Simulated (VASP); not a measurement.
Method: PBEsol GGA, VASP's PBE PAW potentials (set 64) (plane waves; VASP).

Input for VASP

INCAR:
```
! general
SYSTEM  =  SiC
PREC    =  Accurate
ENCUT   =  520   ! plane-wave cut-off (eV)
LREAL   =  .FALSE.
LASPH   =  .TRUE.

! electronic loop
EDIFF   =  1E-6   ! SCF stop (eV)
NELM    =  100
ALGO    =  Normal

! smearing
ISMEAR  =  0   ! Gaussian
SIGMA   =  0.05   ! width (eV)

! functional
GGA     =  PS   ! PBEsol

! ions
IBRION  =  2   ! conjugate gradients
NSW     =  60   ! most ionic steps
ISIF    =  3
EDIFFG  =  -0.01   ! ionic stop

! output
LWAVE   =  .FALSE.
LCHARG  =  .FALSE.
```

KPOINTS:
```
Automatic mesh
0
Gamma
9 9 9
0 0 0
```

POSCAR:
```
SiC
1.0
  0.0000000000   2.1800000000   2.1800000000
  2.1800000000   0.0000000000   2.1800000000
  2.1800000000   2.1800000000   0.0000000000
Si C
1 1
Direct
  0.0000000000   0.0000000000   0.0000000000
  0.2500000000   0.2500000000   0.2500000000
```

POTCAR, in this order: Si C (PBE.64 set). Program: vasp_std.

Task: Estimate the energy per atom (σ→0).

Result: 
| Property | Result |
|---|---|
| energy per atom (σ→0) | -7.957 eV/atom |

**OSZICAR**
```
...
DAV:   6    -0.159979414928E+02    0.17106E+01   -0.70900E+00   616   0.150E+01    0.390E+00
DAV:   7    -0.159290164754E+02    0.68925E-01   -0.33308E-01   856   0.403E+00    0.176E+00
DAV:   8    -0.159146813694E+02    0.14335E-01   -0.19353E-02   592   0.120E+00    0.153E-01
DAV:   9    -0.159146600750E+02    0.21294E-04   -0.75450E-04   888   0.218E-01    0.102E-01
DAV:  10    -0.159147002594E+02   -0.40184E-04   -0.85722E-05   712   0.728E-02    0.214E-02
DAV:  11    -0.159147002481E+02    0.11318E-07   -0.12884E-05   728   0.223E-02    0.407E-03
DAV:  12    -0.159147004006E+02   -0.15250E-06   -0.53003E-07   344   0.574E-03
   1 F= -.15914700E+02 E0= -.15914700E+02  d E =-.159147E+02
```

The compound is SiC in the zinc blende structure. The relaxation met its stopping criterion at the first step, so the cell stayed as given.
